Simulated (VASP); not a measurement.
# SrCd (Pm-3m) in VASP: electric field gradients with PBEsol

Aim: the electric field gradients of SrCd with PBEsol.

Program: VASP 6.6.1. These are calculated values, not measurements. Logs are shortened: lines on timing, memory, paths and dates and some standing lists are left out, and cuts for length are marked.

## 1. The cell of the first run

The structure is cubic, space group Pm-3m (No. 221). Conventional cell: a = 3.980 Å, b = 3.980 Å, c = 3.980 Å, α = 90.00°, β = 90.00°, γ = 90.00°. Within 4.5 Å of Sr (site symmetry m-3m) lie 8 Cd at 3.45 Å and 6 Sr at 3.98 Å. Cd (site symmetry m-3m) has 8 Sr at 3.45 Å and 6 Cd at 3.98 Å within 4.5 Å.

## 2. Electric field gradients, PBEsol

File INCAR:

```
PREC     = Accurate       # precision mode
ENCUT    = 520            # plane-wave cutoff, eV
EDIFF    = 1E-8           # SCF threshold, eV
ISMEAR   = -1             # smearing method
SIGMA    = 0.05           # smearing width, eV
LREAL    = F              # projectors in reciprocal space
LASPH    = T              # aspherical terms in the spheres
NELM     = 80             # most SCF steps
ALGO     = Normal         # electronic algorithm
ISIF     = 2              # what is computed and relaxed
LWAVE    = F              # write WAVECAR
LCHARG   = F              # write CHGCAR
GGA      = PS             # functional
LEFG     = T            
NBANDS   = 18             # bands
```

File KPOINTS:

```
Automatic mesh
0
Gamma
  10 10 10
```

File POSCAR:

```
SrCd
1.0
    3.9799356449      0.0000000000      0.0000000000
    0.0000000000      3.9799356449      0.0000000000
    0.0000000000      0.0000000000      3.9799356449
Sr Cd
1 1
Direct
    0.5000000000      0.5000000000      0.5000000000
    0.0000000000      0.0000000000      0.0000000000
```

Potentials or basis: VASP PAW PBE potentials, release 64 (Sr_sv, Cd).

On the command line:

```console
$ cat potpaw_PBE.64/Sr_sv/POTCAR potpaw_PBE.64/Cd/POTCAR > POTCAR
$ mpirun -np 1 vasp_std > vasp.out
```

OUTCAR:

```text
PREC = Accurate
   ENCUT = 520
   EDIFF = 1E-8
   ISMEAR = -1
   LREAL = F
   LASPH = T
   NELM = 80
   ISIF = 2
   GGA = PS

 ion  position               nearest neighbor table
   1  0.500  0.500  0.500-   2 3.45   2 3.45   2 3.45   2 3.45   2 3.45   2 3.45   2 3.45   2 3.45

   2  0.000  0.000  0.000-   1 3.45   1 3.45   1 3.45   1 3.45   1 3.45   1 3.45   1 3.45   1 3.45

  LATTYP: Found a simple cubic cell.
 ALAT       =     3.9799356449

  Lattice vectors:

 A1 = (   3.9799356449,   0.0000000000,   0.0000000000)
 A2 = (   0.0000000000,   3.9799356449,   0.0000000000)
 A3 = (   0.0000000000,   0.0000000000,   3.9799356449)

Analysis of symmetry for initial positions (statically):
=====================================================================
 Subroutine PRICEL returns:
 Original cell was already a primitive cell.

 Routine SETGRP: Setting up the symmetry group for a
 simple cubic supercell.

 Subroutine GETGRP returns: Found 48 space group operations
 (whereof 48 operations were pure point group operations)
 out of a pool of 48 trial point group operations.

The static configuration has the point symmetry O_h .

Analysis of symmetry for dynamics (positions and initial velocities):
=====================================================================
 Subroutine PRICEL returns:
 Original cell was already a primitive cell.

 Routine SETGRP: Setting up the symmetry group for a
 simple cubic supercell.

 Subroutine GETGRP returns: Found 48 space group operations
 (whereof 48 operations were pure point group operations)
 out of a pool of 48 trial point group operations.

The dynamic configuration has the point symmetry O_h .

 Subroutine INISYM returns: Found 48 space group operations
 (whereof 48 operations are pure point group operations),
 and found     1 'primitive' translations

----------------------------------------------------------------------------------------

                                     Primitive cell

  volume of cell :      63.0417

  direct lattice vectors                    reciprocal lattice vectors
     3.979935645  0.000000000  0.000000000     0.251260344  0.000000000  0.000000000
     0.000000000  3.979935645  0.000000000     0.000000000  0.251260344  0.000000000
[... 126 lines left out ...]
  ---------------------------------------------------
  ext. energy  EPLUGINS =         0.00000000
  ---------------------------------------------------
  free energy    TOTEN  =        -3.69017245 eV

  energy without entropy =       -3.67990404  energy(sigma->0) =       -3.68503824

 E-fermi :   2.2188     XC(G=0):  -9.3596

 val. band max:        2.2161905345   @ k =   0.5000   0.3000   0.3000
 cond. band min:       2.2312248799   @ k =   0.5000   0.5000   0.0000
 fundamental gap:      0.0150343453
 Fermi energy:         2.2187540570

 k-point     1 :       0.0000    0.0000    0.0000
  band No.  band energies     occupation
      1     -33.4073      2.00000
      2     -15.3656      2.00000
      3     -15.3656      2.00000
      4     -15.3656      2.00000
      5      -6.4008      2.00000
      6      -6.4008      2.00000
[... 481 lines left out ...]
      5      -6.3571      2.00000
      6      -6.2798      2.00000
[... 10 lines left out ...]
     17       9.0367      0.00000
     18       9.7064      0.00000

 [... further k-points ...]

------------------------ aborting loop because EDIFF is reached ----------------------------------------

  FORCE on cell =-STRESS in cart. coord.  units (eV):
  Direction    XX          YY          ZZ          XY          YZ          ZX
  --------------------------------------------------------------------------------------
  -------------------------------------------------------------------------------------
  Total        0.0300025      0.0300025      0.0300025      0.0000000      0.0000000      0.0000000
  in kB        0.7625012      0.7625012      0.7625012      0.0000000      0.0000000      0.0000000
  external PRESSURE =       0.7625012 kB  Pullay stress =       0.0000000 kB

 VOLUME and BASIS-vectors are now :
 -----------------------------------------------------------------------------
  energy-cutoff  :      520.00
  volume of cell :       63.04
      direct lattice vectors                 reciprocal lattice vectors
     3.979935645  0.000000000  0.000000000     0.251260344  0.000000000  0.000000000
     0.000000000  3.979935645  0.000000000     0.000000000  0.251260344  0.000000000
     0.000000000  0.000000000  3.979935645     0.000000000  0.000000000  0.251260344

 POSITION                                       TOTAL-FORCE (eV/Angst)
 -----------------------------------------------------------------------------------
      1.98997      1.98997      1.98997         0.000000      0.000000      0.000000
      0.00000      0.00000      0.00000         0.000000      0.000000      0.000000
 -----------------------------------------------------------------------------------
    total drift:                                0.000000      0.000000     -0.000000

  FREE ENERGIE OF THE ION-ELECTRON SYSTEM (eV)
  ---------------------------------------------------
  free  energy   TOTEN  =        -3.6901724452 eV

  energy  without entropy=       -3.6799040413  energy(sigma->0) =       -3.68503824

 Electric field gradients (V/A^2)
---------------------------------------------------------------------
 ion       V_xx      V_yy      V_zz      V_xy      V_xz      V_yz
---------------------------------------------------------------------
   1       0.000     0.000    -0.000     0.000     0.000     0.000
   2       0.000    -0.000     0.000    -0.000    -0.000    -0.000
---------------------------------------------------------------------

 Electric field gradients after diagonalization (V/A^2)
 (convention: |V_zz| > |V_xx| > |V_yy|)
----------------------------------------------------------------------
 ion       V_xx      V_yy      V_zz     asymmetry (V_yy - V_xx)/ V_zz
----------------------------------------------------------------------
   1       0.000     0.000    -0.000       0.055
   2       0.000    -0.000     0.000      -0.162
----------------------------------------------------------------------

           NMR quadrupolar parameters

 Cq : quadrupolar parameter    Cq=e*Q*V_zz/h
 eta: asymmetry parameters     (V_yy - V_xx)/ V_zz
 Q  : nuclear electric quadrupole moment in mb (millibarn)
----------------------------------------------------------------------
 ion       Cq(MHz)       eta       Q (mb)
----------------------------------------------------------------------
   1      -0.000       0.055       1.000
   2       0.000      -0.162       1.000
----------------------------------------------------------------------
```

stdout:

```text
POSCAR found type information on POSCAR SrCd
 POSCAR found :  2 types and       2 ions
 scaLAPACK will be used
 -----------------------------------------------------------------------------
|                                                                             |
|                                                                             |
|     You enforced a specific xc type in the INCAR file but a different       |
|     I HOPE YOU KNOW WHAT YOU ARE DOING!                                     |
|                                                                             |
 -----------------------------------------------------------------------------

 LDA part: xc-table for (Slater+PW92), standard interpolation
 POSCAR, INCAR and KPOINTS ok, starting setup
 FFT: planning ... GRIDC
 FFT: planning ... GRID_SOFT
 FFT: planning ... GRID
 WAVECAR not read
 entering main loop
ion   1

ion   2
```

It took 43 s on 1 thread of Intel Xeon Platinum 8488C (Sapphire Rapids), shared host; peak memory 0.21 GiB.

Results:

* Free energy: -3.6902 eV
* Pressure: 0.1 GPa
* Band gap on the k mesh: zero (bands 11 and 12 overlap by 2.16 eV)
* Largest electric field gradient by atom: under 0.05 V/Å² on every atom

Caveat: the PAW data sets were made with another functional, which shifts forces and pressure a little.
